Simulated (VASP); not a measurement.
```yaml
crystal:
  lattice:
    - [2.59709, 1.49943, 4.44498]
    - [-2.59709, 1.49943, 4.44498]
    - [0.00000, -2.99886, 4.44498]
  atoms:
    - { symbol: Fe, position: [0.50000, 0.50000, 0.50000], spin: 4.0 }
    - { symbol: Fe, position: [0.00000, 0.00000, 0.00000], spin: 4.0 }
    - { symbol: F, position: [0.33930, 0.16070, 0.75000] }
    - { symbol: F, position: [0.75000, 0.33930, 0.16070] }
    - { symbol: F, position: [0.16070, 0.75000, 0.33930] }
    - { symbol: F, position: [0.66070, 0.83930, 0.25000] }
    - { symbol: F, position: [0.25000, 0.66070, 0.83930] }
    - { symbol: F, position: [0.83930, 0.25000, 0.66070] }
```

These are PBEsol GGA, VASP's PBE PAW potentials (set 64) (plane waves; VASP) values and carry that method's errors. Settings: 400 eV cut-off, 3×3×3 Γ-centred mesh, Fermi-Dirac smearing of 0.10 eV, potentials Fe F.

At this cut-off the stress carries a Pulay error, which pulls relaxed volumes low. The moments were started parallel, and other spin orders were not tried in this run.

Task: Give the force on each atom (eV/Å).

Result: 
```csv
atom,Fx,Fy,Fz
Fe1,0.000,0.000,0.000
Fe2,0.000,0.000,0.000
F3,0.051,0.000,0.000
F4,-0.026,0.045,0.000
F5,-0.026,-0.045,0.000
F6,-0.051,0.000,0.000
F7,0.026,-0.045,0.000
F8,0.026,0.045,0.000
```

Task: Give the stress tensor in GPa (positive for a compressed cell).

Result: 
```
-9.03   0.00   0.00
 0.00  -9.03   0.00
 0.00   0.00  -9.41
```
The pressure is its mean diagonal, -9.16 GPa.

The structure comes from a measured FeF3 entry of the Crystallography Open Database, whose conditions weren't checked. The cell was not relaxed at this level. The k-mesh is coarse (spacing up to 0.49 per Å, 2π included), so the numbers may not be converged in it.
